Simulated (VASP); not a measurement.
VASP runs on Li₂Se (antifluorite) share one base input (PBE GGA, plane waves, VASP's PBE PAW potentials (set 64)) and change the settings named in each case.

### KPOINTS
```
Automatic mesh
0
Gamma
6 6 6
0 0 0
```

**INCAR**
```
SYSTEM = Li2Se
PREC = Accurate
ENCUT = 520
EDIFF = 1E-6
NELM = 100
ALGO = Normal
LREAL = .FALSE.
LASPH = .TRUE.
ISMEAR = 0
SIGMA = 0.05
GGA = PE
LMAXMIX = 4
LWAVE = .FALSE.
LCHARG = .FALSE.
ISIF = 2
```

File POSCAR:
```
Li2Se
1
    0.0000000000     3.0660900000     2.9618620000
    3.0683660000     0.0000000000     2.9618620000
    3.0683660000     3.0660900000     0.0000000000
Li Se
2 1
Direct
  0.2500000000   0.2500000000   0.2500000000
  0.7500000000   0.7500000000   0.7500000000
 -0.0115830000   0.0115830000   0.0115830000
```

POTCAR, in this order: Li_sv Se (PBE.64 set). Program: vasp_std.

```csv
change,E(σ→0) (eV/atom),pressure (GPa),largest force (eV/Å),gap on the mesh (eV),plane waves
base run,-3.7049,-0.86,0.206,2.85,1524
ENCUT = 250,-4.8105,-4.55,0.309,2.71,523
ENCUT = 300,-4.0598,-4.92,0.269,2.75,669
ENCUT = 350,-3.7922,-4.18,0.234,2.80,845
ENCUT = 450,___,___,___,___,1226
ENCUT = 550,-3.7047,-0.85,0.206,2.85,1646
ENCUT = 700,-3.7043,-0.94,0.206,2.85,2392
ENCUT = 800,-3.7040,-0.88,0.205,2.85,2886
```

### Question
What belongs in the gaps?

### Answer

- ENCUT = 450, E(σ→0) (eV/atom): -3.7084
- ENCUT = 450, pressure (GPa): -1.39
- ENCUT = 450, largest force (eV/Å): 0.208
- ENCUT = 450, gap on the mesh (eV): 2.84

Left out are runs that ran out of time, are held back, or changed the cell or the kind of run, fixed moments of cells without a moment, rows past the twelfth, gaps on odd meshes, pressures of charged cells and columns that move by less than the noise.

The compound is Li2Se in the antifluorite structure. The cell was not relaxed at this level, it is distorted from the ideal structure.
